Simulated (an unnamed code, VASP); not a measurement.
## Cross-check of GaN between VASP and the unnamed code

Wanted: the spread between two codes on one cell, functional and k mesh. Of the first pair: The structure shown is the start of the unnamed-code relaxation below; VASP solves that cell, so the two are compared at the walk's first step.

Program: the unnamed code. Level of theory: plane waves, with VASP 6.6.1 beside it; PBEsol. Results are calculated unless marked as measured.

## (1) The structure

It takes space group P6_3mc (No. 186, hexagonal). The conventional cell has a = 3.175 Å, b = 3.175 Å, c = 5.291 Å, α = 90.00°, β = 90.00°, γ = 120.00°. Ga has 4 N at 1.95 to 1.99 Å nearest. Nearest to N lie 4 Ga at 1.95 to 1.99 Å. Farther neighbours and most contacts between anions are not listed.

## (2) the unnamed code: relaxation, PBEsol

The unnamed code runs on its default PAW (the set named soft_2) files.

The two programs are compared at the cell with which this relaxation starts, whose forces are those of its first step.

input.yaml

```yaml
crystal:
  lattice:
    - [3.175, 0.0, 0.0]
    - [-1.5875, 2.749630657, 0.0]
    - [0.0, 0.0, 5.2912608696]
  atoms:
    - { symbol: Ga, position: [0.3333333333, 0.6666666667, 0.0] }
    - { symbol: "N", position: [0.3333333333, 0.6666666667, 0.377] }
    - { symbol: Ga, position: [0.6666666667, 0.3333333333, 0.5] }
    - { symbol: "N", position: [0.6666666667, 0.3333333333, 0.877] }
kpoints:
  mp_grid: { grid: [8, 8, 4] }
scf:
  occupations: { method: fixed }
  max_iter: 120
hamiltonian:
  xc: pbesol
output: {}
relax:
  f_tol: 0.01
  max_steps: 40
  cell: { fix: [a, b, angles] }
```

Command:

```bash
> dft run input.yaml --threads 4 --pin off --max-ram 10240MiB --backend cpu --events-out ev --progress --plain --runs-dir out
```

Numbers of over 12 decimals in the logs are rounded to 6 here.

The log of the run:

```text
Engine: dft, aarch64-unknown-linux-gnu
Pseudopotentials: kind: paw
Pseudopotential: Ga, paw, valence charge 13, recommended cutoff 420 eV (normal), Ga.paw
Pseudopotential: N, paw, valence charge 5, recommended cutoff 420 eV (normal), N.paw
Functional definition: PBEsol
  exchange = pbesol_x
  correlation = pbesol_c
Crystal: 4 atoms, lattice volume = 46.193 Å³
Basis set: ecut = 420 eV, 893 PW (Γ), exchange–correlation on 48×48×72 points (8 copies of the dense FFT grid, shifted against one another)
Bands: 22, of which v1, the nominal top of the filled ones, is band 18 counted from 1 (17 counted from 0)
Symmetry: 12 space group operations
Space group: P63mc (ITA 186), of the structure as read, at distance tolerance 3.6e-5 Å
k-points: 30 of 256 (time reversal used)
Non-local potential: Ga, projectors of the file, l = 0: 2, l = 1: 2, l = 2: 3, l = 3: 1
Non-local potential: N, projectors of the file, l = 0: 2, l = 1: 2, l = 2: 1
PAW form: soft (Blöchl's): semilocal exchange-correlation on the pseudo side does not see the compensation charge
PAW frozen core: Ga, regenerated for the run's functional, and the local potential with it (the file was generated under x = pbe(κ = 0.804, μ = 0.219515), c = pbe(β = 0.066725))
PAW frozen core: N, regenerated for the run's functional, and the local potential with it (the file was generated under x = pbe(κ = 0.804, μ = 0.219515), c = pbe(β = 0.066725))
PAW one-centre angular grid: Ga, 590 points (default); XC on 64 Gauss nodes
PAW one-centre angular grid: N, 110 points (default); XC on 64 Gauss nodes
Initial density: superposition of atomic densities (neutral atoms: chi_scale 0, normalization atom), corrected by the library's trained network
Initial wavefunctions: pseudopotential atomic-orbital guess
Functional: x = pbesol(κ = 0.804, μ = 0.123457), c = pbesol(β = 0.046)
SCF iter   1: F=—  HF=-8245.689433 eV  |F-HF|=—  |Δ(HF+E_count)|=         —  Δρ=1.27e-2  dr2=7.26e-2  ethr=1.77e-3  ⟨swp⟩=4.2  Hψ=2329  notcnv=0  defer=31
preconditioner: auto → Resta (q_TF=auto, 2.617 Å⁻¹)  ε∞=5.0  [insulator: Δε(μ)=1.614 eV  Ē_g=16.393 eV  n_scr=22 (ndim 8)  ℏωp=32.8 eV  f_vac=0.009  ε∞_Penn≈5.0]
SCF iter   2: F=—  HF=-8245.669149 eV  |F-HF|=—  |Δ(HF+E_count)|=   2.03e-2  Δρ=1.83e-3  dr2=1.57e-3  ethr=2.02e-4  ⟨swp⟩=2.1  Hψ=1094  notcnv=0  defer=60
SCF iter   3: F=—  HF=-8245.668979 eV  |F-HF|=—  |Δ(HF+E_count)|=   1.70e-4  Δρ=8.92e-4  dr2=2.81e-4  ethr=4.36e-6  ⟨swp⟩=2.1  Hψ=898  notcnv=0  defer=60
SCF iter   4: F=—  HF=-8245.669008 eV  |F-HF|=—  |Δ(HF+E_count)|=   2.85e-5  Δρ=1.86e-4  dr2=1.68e-5  ethr=7.82e-7  ⟨swp⟩=2.1  Hψ=1206  notcnv=0  defer=18
SCF iter   5: F=—  HF=-8245.668982 eV  |F-HF|=—  |Δ(HF+E_count)|=   2.55e-5  Δρ=1.08e-4  dr2=3.53e-6  ethr=4.66e-8  ⟨swp⟩=2.0  Hψ=1196  notcnv=0
SCF iter   6: F=-8245.668985 eV  HF=-8245.668985 eV  |F-HF|=4.22e-8  |Δ(HF+E_count)|=   2.48e-6  Δρ=1.63e-5  dr2=9.36e-8  ethr=2.78e-10  ⟨swp⟩=3.0  Hψ=2902  notcnv=0
SCF 1 converged in 6 iterations: F = -8245.668985 eV  dr2 = 9.36e-8
  greatest PAW one-centre occupation: 0.995 electrons in one spin orbital (limit 2), on the Ga atom at site 2 (counted from 0), in its partial waves of l = 2
relax step   1: F+E_penalty+E_count = -8245.66898490 eV  Δ(F+E_penalty+E_count) = +0.000e0 eV  max|allowed force component| = 2.020e-1 eV/Å  Δτ_max = 0.0000 Å  P = -2.649 GPa  Ω = 46.193 Å³  fix = [a, b, alpha, beta, gamma]  reactions: a +0.079, b +0.079 GPa  (6 SCF iters, dr2 threshold 1.00e-7 eV, accepted)
[...]
relax step   5: F+E_penalty+E_count = -8245.69538070 eV  Δ(F+E_penalty+E_count) = +2.688e-5 eV  max|allowed force component| = 2.330e-4 eV/Å  Δτ_max = 0.0001 Å  P = +0.699 GPa  Ω = 45.334 Å³  energy of the carried Pulay correction = +2.788e-3 eV  fix = [a, b, alpha, beta, gamma]  reactions: a +1.047, b +1.047 GPa  (4 SCF iters, dr2 threshold 1.60e-8 eV, accepted)
[...]
relax step   6: F+E_penalty+E_count = -8245.69294083 eV  Δ(F+E_penalty+E_count) = +2.440e-3 eV  max|allowed force component| = 6.302e-4 eV/Å  Δτ_max = 0.0000 Å  P = +0.624 GPa  Ω = 45.334 Å³  fix = [a, b, alpha, beta, gamma]  reactions: a +1.000, b +1.000 GPa  stress off target by 1.26e-1 GPa on what of the cell is left free  SCF on the basis re-selected at this cell (its energy is not comparable with the rows above)  (6 SCF iters)
[...]
relax step   7: F+E_penalty+E_count = -8245.69299417 eV  Δ(F+E_penalty+E_count) = -5.333e-5 eV  max|allowed force component| = 2.486e-4 eV/Å  Δτ_max = 0.0001 Å  P = +0.686 GPa  Ω = 45.320 Å³  energy of the carried Pulay correction = +4.789e-5 eV  fix = [a, b, alpha, beta, gamma]  reactions: a +1.029, b +1.029 GPa  (4 SCF iters, dr2 threshold 3.99e-8 eV, accepted)
[...]
relax step   8: F+E_penalty+E_count = -8245.69292695 eV  Δ(F+E_penalty+E_count) = +6.722e-5 eV  max|allowed force component| = 2.830e-4 eV/Å  Δτ_max = 0.0000 Å  P = +0.685 GPa  Ω = 45.320 Å³  fix = [a, b, alpha, beta, gamma]  reactions: a +1.029, b +1.029 GPa  stress off target by 1.51e-3 GPa on what of the cell is left free  SCF on the basis re-selected at this cell (its energy is not comparable with the rows above)  (4 SCF iters)
basis re-selected at this cell: Δ(F+E_penalty+E_count) = +6.722e-5 eV, ΔP = -0.001 GPa vs the last step (what re-selecting the basis moved, of the pressure what is left beyond the Pulay correction that the steps carried, after the strain that the cell walked since its last selection, with what the two solves' SCF thresholds leave and, on support functions, any second-order correction that the steps lacked; it is no m [...]
SCF converged after 4 iterations
Free energy (F): -8245.692927 eV
Harris-Foulkes:  -8245.692927 eV  (|F-HF|=5.46e-12)
Internal energy: -8245.692927 eV  (E = F + TS)
E sigma→0 (E₀):  -8245.692927 eV
Fermi energy:    9.686946 eV
--- Per-component energies (eV) ---
  E_band       = -11.351599
  E_kinetic    = 493.846165
  E_local      = -3891.410463  (includes V_loc(G=0)·N_el)
  E_nonlocal   = 951.083653
  E_hartree    = 1788.699320
  E_xc         = -255.529026
  E_vxc        = -267.922812  (∫ρ·V_xc dr)
  E_paw        = -4152.040608  (= ΣΔE_a)
  E_vpaw       = -874.346885  (= ΣTr[D̂ρ^β])
  E_aug_tail   = 0.000100  (compensation charges beyond the density's cutoff)
  E_ewald      = -3182.124222
  E_core_change = 1.782153  (= ΣΔE_core)
  E_smearing   = -0.000000  (= −TS)
  E_closure    = 0.000000  (closes the sum)
  Σ components = -8245.692927   (vs F -8245.692927, Δ=0.00e0)
--- Forces (eV/Å), atoms counted from 1 ---
  atom   1  Ga     0.00000000     0.00000000     0.00028284
  atom   2  N     -0.00000000    -0.00000000    -0.00028309
  atom   3  Ga    -0.00000000     0.00000000     0.00028284
  atom   4  N     -0.00000000     0.00000000    -0.00028309
  max |Σ_I F_I| component: 5.15e-7 eV/Å
--- Stress (GPa, compression-positive) ---
        1.028623       0.000000       0.000000
        0.000000       1.028623       0.000000
        0.000000       0.000000      -0.001507
  P = ⅓ Tr σ = 0.6852 GPa (6.852 kbar)
--- Relaxed structure (6 steps of the walk, 6 accepted, 2 SCFs on fresh bases) ---
  F+E_penalty+E_count = -8245.69292695 eV   max|allowed force component| = 2.830e-4 eV/Å   (the final SCF, on the basis selected at the relaxed cell)
  cell:  # Å, volume = 45.3197 Å³
    - [3.175000, 0, 0.0]
    - [-1.587500, 2.749631, 0.0]
    - [0.0, 0.0, 5.191212]
  atoms:
    - { symbol: Ga, position: [0.333333, 0.666667, 0.00049197] }
    - { symbol: N, position: [0.333333, 0.666667, 0.376508] }
    - { symbol: Ga, position: [0.666667, 0.333333, 0.500492] }
    - { symbol: N, position: [0.666667, 0.333333, 0.876508] }
```

It took 5.9 s on 4 threads of Arm Neoverse V1, shared host; peak memory 0.36 GiB.

## (3) VASP: single point, PBEsol, start cell, pair 1

The same cell, functional and mesh now go to VASP, with its own data sets.

Lines of VASP's logs that name or quote its potential files are left out.

INCAR

```
SYSTEM = GaN
PREC = Accurate
ENCUT = 520
EDIFF = 1E-06
NELM = 120
ISMEAR = 0
SIGMA = 0.01
LREAL = .FALSE.
ALGO = Normal
GGA = PS
NBANDS = 24
LORBIT = 11
LWAVE = .FALSE.
LCHARG = .FALSE.
ISIF = 2
LASPH = .TRUE.
GGA_COMPAT = .FALSE.
EFERMI = MIDGAP
```

POSCAR

```
GaN
1.0
    3.1750000000      0.0000000000      0.0000000000
   -1.5875000000      2.7496310000      0.0000000000
    0.0000000000      0.0000000000      5.2912610000
Ga N
2 2
Direct
    0.3333331514      0.6666666667      0.9999999528
    0.6666664848      0.3333333333      0.4999999528
    0.3333331514      0.6666666667      0.3769999722
    0.6666664848      0.3333333333      0.8769999722
```

KPOINTS

```
Automatic mesh
0
Gamma
8 8 4
0 0 0
```

PAW data sets: Ga_d and N (PBE family, release 64).

Command:

```bash
> mpirun -np 1 vasp_std
```

The log of the run:

```text
[banner, memory and clock lines left out]
running    1 mpi-ranks, on    1 nodes
 distrk:  each k-point on    1 cores,    1 groups
 distr:  one band on    1 cores,    1 groups

 POSCAR found type information on POSCAR GaN
 POSCAR found :  2 types and       4 ions
|                                                                             |
|               ----> ADVICE to this user running VASP <----                  |
|                                                                             |
|     You enforced a specific xc type in the INCAR file but a different       |
|     [... a line on the potential file left out ...]
|     I HOPE YOU KNOW WHAT YOU ARE DOING!                                     |
|                                                                             |

 LDA part: xc-table for (Slater+PW92), standard interpolation
 POSCAR, INCAR and KPOINTS ok, starting setup
 FFT: planning ... GRIDC
 FFT: planning ... GRID_SOFT
 FFT: planning ... GRID
 WAVECAR not read
 entering main loop
       N       E                     dE             d eps       ncg     rms          rms(c)
DAV:   1     0.270034570796E+03    0.27003E+03   -0.18123E+04  1528   0.276E+03
DAV:   2     0.223114197599E+01   -0.26780E+03   -0.25603E+03  1632   0.518E+02
DAV:   3    -0.289054362804E+02   -0.31137E+02   -0.30883E+02  1728   0.142E+02
DAV:   4    -0.298243219058E+02   -0.91889E+00   -0.91768E+00  1872   0.276E+01
DAV:   5    -0.298393104946E+02   -0.14989E-01   -0.14980E-01  1696   0.304E+00    0.101E+01
DAV:   6    -0.262234933252E+02    0.36158E+01   -0.11042E+01  2472   0.521E+01    0.308E+00
DAV:   7    -0.262866549912E+02   -0.63162E-01   -0.13559E+00  1544   0.898E+00    0.262E+00
DAV:   8    -0.262633259249E+02    0.23329E-01   -0.22510E-01  2456   0.603E+00    0.962E-01
DAV:   9    -0.262426332570E+02    0.20693E-01   -0.79134E-02  2400   0.458E+00    0.321E-01
DAV:  10    -0.262433542097E+02   -0.72095E-03   -0.47570E-03  1632   0.608E-01    0.751E-02
DAV:  11    -0.262431974810E+02    0.15673E-03   -0.11341E-03  2176   0.618E-01    0.421E-02
DAV:  12    -0.262432103405E+02   -0.12859E-04   -0.12961E-04  1584   0.798E-02    0.507E-02
DAV:  13    -0.262432249670E+02   -0.14627E-04   -0.13767E-05  2032   0.319E-02    0.686E-02
DAV:  14    -0.262432514314E+02   -0.26464E-04   -0.22501E-05  2008   0.323E-02    0.102E-01
DAV:  15    -0.262432598798E+02   -0.84484E-05   -0.23720E-06  1280   0.216E-02    0.108E-01
DAV:  16    -0.262432666324E+02   -0.67527E-05   -0.20276E-06  1224   0.958E-03    0.115E-01
DAV:  17    -0.262432534928E+02    0.13140E-04   -0.22964E-06  1248   0.196E-02    0.104E-01
DAV:  18    -0.262432338780E+02    0.19615E-04   -0.93202E-06  1640   0.281E-02    0.839E-02
DAV:  19    -0.262432151996E+02    0.18678E-04   -0.18141E-05  2312   0.360E-02    0.525E-02
DAV:  20    -0.262432025615E+02    0.12638E-04   -0.20654E-05  1760   0.499E-02    0.217E-02
DAV:  21    -0.262432011071E+02    0.14544E-05   -0.89378E-06  1864   0.208E-02    0.550E-03
DAV:  22    -0.262432008050E+02    0.30219E-06   -0.94290E-07   896   0.844E-03
   1 F= -.26243201E+02 E0= -.26243201E+02  d E =0.000000E+00
```

[end of part 1 of 2]

[Lines on the potential files, build, host, timing and source positions are cut from VASP's logs without a mark.]

[Logs are printed without paths, hosts, clocks, repeated set-up lines and the standing remarks that a program may print on its own settings, such as how far it seeks lower states.]

[Hosts, paths, dates, database ids (printed as entryN), source tags and the programs' standing remarks are cut or masked in the printed files.]

[VASP runs that did not converge can be left out without a line of their own.]
